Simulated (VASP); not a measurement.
Data:

```
CELL_PARAMETERS angstrom
      5.57642     0.00000     0.00000
      2.78821     4.82932     0.00000
      0.00000     0.00000    21.02088
ATOMIC_POSITIONS crystal
  Pd 0.99995 0.99995 0.33752
  Pd 0.50010 0.99995 0.33752
  Pd 0.99995 0.50010 0.33752
  Pd 0.50000 0.50000 0.33770
  Pd 0.16667 0.16667 0.44598
  Pd 0.66734 0.16532 0.44631
  Pd 0.16532 0.66734 0.44631
  Pd 0.66734 0.66734 0.44631
  Pd 0.83414 0.33293 0.55311
  Pd 0.33293 0.33293 0.55311
  Pd 0.83333 0.83333 0.55770
  Pd 0.33293 0.83414 0.55311
  Pd 0.99535 0.99535 0.66439
  Pd 0.50930 0.99535 0.66439
  Pd 0.99535 0.50930 0.66439
  Pd 0.50000 0.50000 0.65944
  O  0.16667 0.16667 0.71694
```

Computed with PBE GGA, VASP's PBE PAW potentials (set 64) (plane waves; VASP 6.6.1). Run with PREC = Normal, 400 eV cut-off, 6×6×1 Γ-centred mesh, first-order Methfessel-Paxton smearing of 0.10 eV, potentials Pd O.

### Question
Predict the energy per atom (σ→0), band gap (on the k-mesh) with the smallest direct gap where there is one.

### Answer

```json
{
  "band gap (on the k-mesh)": "none (metal, semimetal or under 0.01 eV)",
  "energy per atom (σ→0)": "-484.4 kJ/mol of atoms"
}
```

The cell is a thin slab with vacuum, built from Pd (fcc): (111) face, O adsorbed.
